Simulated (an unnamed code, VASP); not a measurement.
# SiC in two plane-wave programs, part 3 of 3

Aim: how closely do two programs agree when they are given the same cell, functional and k mesh? The cell is generated by rule, not measured, and may not be a known phase. The cell is taken from a series of runs on this material, whose earlier steps may have relaxed, scaled, displaced or heated it; both programs get it as it stands.

VASP 6.6.1 and the unnamed code.

So far: Starting point; VASP: zone-centre phonons, LDA.

The structure was built from a prototype and need not be the compound's stable phase.

### Step 3. The unnamed code: zone-centre phonons, LDA

Level of this step: the unnamed code beside VASP: Kohn-Sham DFT, plane waves, LDA (unnamed code).

The unnamed code runs on its PAW soft_1 files.

The same cell, functional (in two slightly different forms), mesh and smearing now go to the unnamed code, which takes its cutoff from its data sets.

Input file input.yaml:

```yaml
crystal:
  lattice:
    - [2.5120459881, 0.0, 0.0]
    - [0.0, 2.6361289506, 0.0]
    - [0.0, 0.0, 18.3701188788]
  atoms:
    - { symbol: Si, position: [0.0, 0.0, -0.1006481612] }
    - { symbol: Si, position: [0.5, 0.0, 0.0232660888] }
    - { symbol: Si, position: [0.5, 0.5, 0.1469073732] }
    - { symbol: Si, position: [0.0, 0.5, 0.2697592934] }
    - { symbol: Si, position: [0.0, 0.0, 0.3934005778] }
    - { symbol: Si, position: [0.5, 0.0, 0.5173148279] }
    - { symbol: C, position: [0.5, 0.5, 0.5902300644] }
    - { symbol: C, position: [0.0, 0.5, 0.6357990136] }
    - { symbol: C, position: [0.0, 0.0, 0.6848481157] }
    - { symbol: C, position: [0.5, 0.0, 0.731818551] }
    - { symbol: C, position: [0.5, 0.5, 0.7808676531] }
    - { symbol: C, position: [0.0, 0.5, 0.8264366023] }
kpoints:
  mp_grid: { grid: [8, 8, 3] }
hamiltonian:
  xc: lda
  pseudopotentials: { kind: paw, paw: { folder: soft_1 }, xc_functional: pbe }
scf:
  occupations: { method: gaussian, width: 0.02 }
output:
  eigenvalues: true
phonons:
  method: dfpt
```

Launch:

```sh
dft run input.yaml --threads 8 --pin off --max-ram 20480MiB --backend cpu --events-out ev --progress --plain --runs-dir out
```

Numbers of over 12 decimals in the logs are rounded to 6 here.

The program printed:

```text
zone centre: on kpoints.mp_grid the ground state, and the responses unless they are solved on pairs of k-points, stand on 50 of the mesh's 192 k-points, reduced under 4 symmetry operations, with k and −k counted as one. Each operation leaves every solved displacement unchanged or reverses it
Engine: dft, aarch64-unknown-linux-gnu
Pseudopotentials: kind: paw
Pseudopotential: Si, paw, valence charge 4, recommended cutoff 420 eV (normal), soft_1/Si.paw
Pseudopotential: C, paw, valence charge 4, recommended cutoff 420 eV (normal), soft_1/C.paw
Functional definition: SPW92
  exchange = slater_x
  correlation = pw_c
Crystal: 12 atoms, lattice volume = 121.648 Å³
Basis set: ecut = 420 eV, 2397 PW (Γ), exchange–correlation on 36×36×288 points (8 copies of the dense FFT grid, shifted against one another)
Bands: 36, of which v1, the nominal top of the filled ones, is band 24 counted from 1 (23 counted from 0)
Symmetry: 8 space group operations
k-points: 50 of 192 (irreducible under 4 space group operations, time reversal used)
Non-local potential: Si, projectors of the file, l = 0: 2, l = 1: 2, l = 2: 1
Non-local potential: C, projectors of the file, l = 0: 2, l = 1: 2, l = 2: 1
PAW form: soft (Blöchl's): semilocal exchange-correlation on the pseudo side does not see the compensation charge
PAW frozen core: Si, regenerated for the run's functional, and the local potential with it (the file was generated under x = pbe(κ = 0.804, μ = 0.219515), c = pbe(β = 0.066725))
PAW frozen core: C, regenerated for the run's functional, and the local potential with it (the file was generated under x = pbe(κ = 0.804, μ = 0.219515), c = pbe(β = 0.066725))
PAW one-centre angular grid: Si, 110 points (default); XC on 64 Gauss nodes
PAW one-centre angular grid: C, 110 points (default); XC on 64 Gauss nodes
Initial density: superposition of atomic densities (chi_scale 0.1, normalization cell, long waves of neutral atoms (reshape's long-wave potential 12.26 eV rms, cloud 1.87 Å wide))
Initial wavefunctions: pseudopotential atomic-orbital guess
Functional: x = slater, c = lda
SCF iter   1: F=—  HF=-5108.438712 eV  |F-HF|=—  |Δ(HF+E_count)|=         —  Δρ=8.90e-2  dr2=2.30e1  ethr=3.10e-3  ⟨swp⟩=7.3  Hψ=9511  notcnv=0  defer=37
preconditioner: auto → Kerker (q_TF=auto, 2.337 Å⁻¹)  [metal: Δε(μ)=0.011 eV  Ē_g=11.891 eV  σ=0.020 eV  W_gap=0.31  n_scr=12 (ndim 8)  ℏωp=23.3 eV  f_vac=0.000  D(μ)=6.84/eV (n_scr^D=66)]
SCF iter   2: F=—  HF=-5106.005902 eV  |F-HF|=—  |Δ(HF+E_count)|=    2.43e0  Δρ=4.10e-2  dr2=3.34e0  ethr=3.10e-3  ⟨swp⟩=3.0  Hψ=3857  notcnv=0  defer=312
preconditioner: auto → none  [insulator: Δε(μ)=0.037 eV  Ē_g=11.602 eV  σ=0.020 eV  W_gap=0.72  n_scr=12 (ndim 8)  ℏωp=23.3 eV  f_vac=0.000  D(μ)=3.71/eV (n_scr^D=12)  ε∞_Penn≈5.0]
SCF iter   3: F=—  HF=-5105.464234 eV  |F-HF|=—  |Δ(HF+E_count)|=   5.42e-1  Δρ=8.81e-3  dr2=5.21e-1  ethr=3.10e-3  ⟨swp⟩=2.5  Hψ=3382  notcnv=0  defer=315
SCF iter   4: F=—  HF=-5105.431033 eV  |F-HF|=—  |Δ(HF+E_count)|=   3.32e-2  Δρ=3.14e-3  dr2=6.36e-2  ethr=1.09e-3  ⟨swp⟩=2.7  Hψ=2520  notcnv=0  defer=332
SCF iter   5: F=—  HF=-5105.422835 eV  |F-HF|=—  |Δ(HF+E_count)|=   8.20e-3  Δρ=1.28e-3  dr2=2.88e-2  ethr=1.33e-4  ⟨swp⟩=2.1  Hψ=2292  notcnv=0  defer=331
SCF iter   6: F=—  HF=-5105.421363 eV  |F-HF|=—  |Δ(HF+E_count)|=   1.47e-3  Δρ=6.74e-4  dr2=3.96e-3  ethr=6.00e-5  ⟨swp⟩=1.2  Hψ=1481  notcnv=0  defer=331
SCF iter   7: F=—  HF=-5105.420918 eV  |F-HF|=—  |Δ(HF+E_count)|=   4.45e-4  Δρ=1.81e-4  dr2=4.34e-4  ethr=8.24e-6  ⟨swp⟩=1.8  Hψ=1747  notcnv=0  defer=331
SCF iter   8: F=—  HF=-5105.420912 eV  |F-HF|=—  |Δ(HF+E_count)|=   6.25e-6  Δρ=9.53e-5  dr2=1.46e-4  ethr=9.05e-7  ⟨swp⟩=2.0  Hψ=1766  notcnv=0  defer=331
SCF iter   9: F=—  HF=-5105.420906 eV  |F-HF|=—  |Δ(HF+E_count)|=   5.80e-6  Δρ=3.72e-5  dr2=1.95e-5  ethr=3.03e-7  ⟨swp⟩=1.1  Hψ=1473  notcnv=0  defer=331
SCF iter  10: F=—  HF=-5105.420906 eV  |F-HF|=—  |Δ(HF+E_count)|=   7.67e-7  Δρ=1.06e-5  dr2=3.97e-7  ethr=4.06e-8  ⟨swp⟩=1.5  Hψ=1551  notcnv=0  defer=331
SCF iter  11: F=—  HF=-5105.420905 eV  |F-HF|=—  |Δ(HF+E_count)|=   1.06e-6  Δρ=5.54e-6  dr2=4.39e-7  ethr=8.28e-10  ⟨swp⟩=2.1  Hψ=2362  notcnv=0  defer=331
SCF iter  12: F=—  HF=-5105.420905 eV  |F-HF|=—  |Δ(HF+E_count)|=   2.15e-8  Δρ=1.58e-6  dr2=3.27e-8  ethr=8.28e-10  ⟨swp⟩=1.0  Hψ=1469  notcnv=0  defer=331
SCF iter  13: F=—  HF=-5105.420905 eV  |F-HF|=—  |Δ(HF+E_count)|=  6.77e-10  Δρ=2.28e-7  dr2=3.89e-10  ethr=6.81e-11  ⟨swp⟩=1.4  Hψ=1529  notcnv=0  defer=331
SCF iter  14: F=—  HF=-5105.420905 eV  |F-HF|=—  |Δ(HF+E_count)|=  1.11e-10  Δρ=1.02e-7  dr2=4.76e-11  ethr=1.00e-12  ⟨swp⟩=2.1  Hψ=2274  notcnv=0  defer=331
SCF iter  15: F=—  HF=-5105.420905 eV  |F-HF|=—  |Δ(HF+E_count)|=  4.55e-12  Δρ=3.91e-8  dr2=1.06e-11  ethr=1.00e-12  ⟨swp⟩=17.0  Hψ=12275  notcnv=0
SCF iter  16: F=-5105.420905 eV  HF=-5105.420905 eV  |F-HF|=1.82e-12  |Δ(HF+E_count)|=  3.64e-12  Δρ=8.59e-9  dr2=2.79e-13  ethr=1.00e-12  ⟨swp⟩=5.1  Hψ=6285  notcnv=0
SCF 1 converged in 16 iterations: F = -5105.420905 eV  dr2 = 2.79e-13
  greatest PAW one-centre occupation: 0.670 electrons in one spin orbital (limit 2), on the Si atom at site 4 (counted from 0), in its partial waves of l = 0
DFPT response loops at Γ: preconditioner auto → Kerker (q_TF=auto, 2.337 Å⁻¹) (partly filled bands, converged f_vac=0.000); β = 1.00, the filter's whole step (`scf.mixing.beta` (0.50) is not read by the response loops under this deck's `scf.mixing.preconditioner`; to damp them name `kerker` or `kerker_dos`, under which they read `scf.mixing.beta`, and type it under 1.00, their step now; both keys bind the ground state too); Broyden in place of MSR1
SCF converged after 16 iterations
Free energy (F): -5105.420905 eV
Harris-Foulkes:  -5105.420905 eV  (|F-HF|=1.82e-12)
Internal energy: -5105.420500 eV  (E = F + TS)
E sigma→0 (E₀):  -5105.420703 eV
Entropy (-TS):   -0.000405 eV (-0.034 meV/atom)
Fermi energy:    11.050127 eV
--- Per-component energies (eV) ---
  E_band       = 173.168291
  E_kinetic    = 792.963388
  E_local      = -5213.175251  (includes V_loc(G=0)·N_el)
  E_nonlocal   = 285.332956
  E_hartree    = 2509.007004
  E_xc         = -626.882825
  E_vxc        = -648.696857  (∫ρ·V_xc dr)
  E_paw        = -3462.546097  (= ΣΔE_a)
  E_vpaw       = -61.270235  (= ΣTr[D̂ρ^β])
  E_aug_tail   = 0.000321  (compensation charges beyond the density's cutoff)
  E_ewald      = 608.997023
  E_core_change = 0.882980  (= ΣΔE_core)
  E_smearing   = -0.000405  (= −TS)
  E_closure    = 0.000000  (closes the sum)
  Σ components = -5105.420905   (vs F -5105.420905, Δ=0.00e0)
--- Band table (eV; the first three rows and the last of 50) ---
  k-point 0: bands = [... 20 lower, 11.8403, 12.2885, 13.9635, 14.6017, 14.6194, 15.9972, 16.3600, 16.4431, ... 8 higher]
  k-point 1: bands = [... 20 lower, 12.0426, 12.2887, 13.9742, 14.4777, 14.6571, 16.0565, 16.2722, 16.3827, ... 8 higher]
  k-point 2: bands = [... 20 lower, 10.4377, 12.1619, 12.8130, 13.3792, 14.1660, 14.8071, 15.3007, 15.3032, ... 8 higher]
  k-point 49: bands = [... 20 lower, 8.2963, 8.2963, 8.3487, 8.3487, 11.2065, 11.2065, 11.2209, 11.2209, ... 8 higher]
--- Phonons (Γ-DFPT): 18 representative perturbations + reference, on 50 of 192 k-points (Σ response iterations 60) ---
  k mesh reduced under 4 symmetry operations, with k and −k counted as one. Each operation leaves every solved displacement unchanged or reverses it
  ASR residual: 5.662e-6 → 0.000e0 eV/Å²; symmetrization residual: 1.668e-6 eV/Å²
  ASR residual per site (eV/Å²): 1.35e-6 3.99e-6 4.36e-7 4.36e-7 3.99e-6 1.35e-6 1.62e-6 4.33e-6 5.66e-6 5.66e-6 4.33e-6 1.62e-6
  Γ frequencies (cm⁻¹): -86.96 -71.36 -59.39 0.00 0.00 0.00 51.03 54.88 76.78 78.07 81.15 126.40 152.38 175.83 197.68 198.29 271.05 292.90 307.07 361.92 438.67 484.10 540.58 665.58 666.03 679.72 732.12 886.06 954.33 967.29 1123.47 1150.63 1176.60 1180.24 1215.63 1249.92
  non-analytic LO–TO correction: not included (Born effective charges unavailable; polar crystals: no LO–TO splitting at Γ)
```

Elapsed: 92 s, on 8 threads of Arm Neoverse N1, shared host; peak memory 1.2 GiB.

The column dr2 measures how far the density is from self-consistency, as an energy; F and HF (Harris–Foulkes) agree once it is small.

### Step 4. Side by side

Known differences besides the potentials themselves: the two LDA forms differ slightly; the cutoff is 420 eV in the unnamed code and 600 eV in VASP; VASP's log shows a relativistic correction to its local exchange, the unnamed code's none. Total energies have different zeros and are not compared.

The two programs side by side:

| quantity | unnamed code | VASP | difference |
| --- | --- | --- | --- |
| optical mode 1 (imaginary, printed as negative) (cm⁻¹) | -87.0 | -85.8 | -1.2 |
| optical mode 2 (imaginary, printed as negative) (cm⁻¹) | -71.4 | -71.6 | +0.3 |
| optical mode 3 (imaginary, printed as negative) (cm⁻¹) | -59.4 | -56.6 | -2.8 |
| optical mode 4 (cm⁻¹) | 51.0 | 50.5 | +1.14 % |
| optical mode 5 (cm⁻¹) | 54.9 | 55.1 | -0.37 % |
| optical mode 6 (cm⁻¹) | 76.8 | 76.9 | -0.19 % |
| optical mode 7 (cm⁻¹) | 78.1 | 78.8 | -0.91 % |
| optical mode 8 (cm⁻¹) | 81.2 | 81.2 | -0.01 % |
| optical mode 9 (cm⁻¹) | 126.4 | 126.3 | +0.08 % |
| optical mode 10 (cm⁻¹) | 152.4 | 150.3 | +1.38 % |
| optical mode 11 (cm⁻¹) | 175.8 | 176.1 | -0.15 % |
| optical mode 12 (cm⁻¹) | 197.7 | 198.6 | -0.46 % |
| optical mode 13 (cm⁻¹) | 198.3 | 198.9 | -0.30 % |
| optical mode 14 (cm⁻¹) | 271.1 | 270.5 | +0.20 % |
| optical mode 15 (cm⁻¹) | 292.9 | 287.3 | +1.95 % |
| optical mode 16 (cm⁻¹) | 307.1 | 302.9 | +1.37 % |
| optical mode 17 (cm⁻¹) | 361.9 | 362.3 | -0.11 % |
| optical mode 18 (cm⁻¹) | 438.7 | 438.8 | -0.02 % |
| optical mode 19 (cm⁻¹) | 484.1 | 485.4 | -0.27 % |
| optical mode 20 (cm⁻¹) | 540.6 | 541.2 | -0.12 % |
| optical mode 21 (cm⁻¹) | 665.6 | 665.3 | +0.04 % |
| optical mode 22 (cm⁻¹) | 666.0 | 665.6 | +0.06 % |
| optical mode 23 (cm⁻¹) | 679.7 | 666.1 | +2.05 % |
| optical mode 24 (cm⁻¹) | 732.1 | 730.1 | +0.28 % |
| optical mode 25 (cm⁻¹) | 886.1 | 890.9 | -0.54 % |
| optical mode 26 (cm⁻¹) | 954.3 | 956.5 | -0.23 % |

Modes are paired by rising frequency, not by their patterns, so a pair may set unlike modes beside each other; they are those without the splitting of longitudinal modes.

### Step 5. Outcome

| Item | Value |
| --- | --- |
| r.m.s. difference of the optical zone-centre modes, each program's sorted by frequency (zone-centre phonons, LDA) | 4.0 cm⁻¹ |
| difference in optical mode 23 (zone-centre phonons, LDA) | +2.0 % |

In words: The r.m.s. difference of the optical zone-centre modes, each program's sorted by frequency is 4.0 cm⁻¹ (zone-centre phonons, LDA). Among the rows given in per cent, the largest difference of the zone-centre phonons, LDA pair is in optical mode 23, +2.0 %. How closely two codes agree says nothing of how well the functional describes the real material.

[Lines on the potential files, build, host, timing and source positions are cut from VASP's logs without a mark.]

[Logs are printed without paths, hosts, clocks, repeated set-up lines and the standing remarks that a program may print on its own settings, such as how far it seeks lower states.]

[Hosts, paths, dates, database ids (printed as entryN), source tags and the programs' standing remarks are cut or masked in the printed files.]

[VASP runs that did not converge can be left out without a line of their own.]
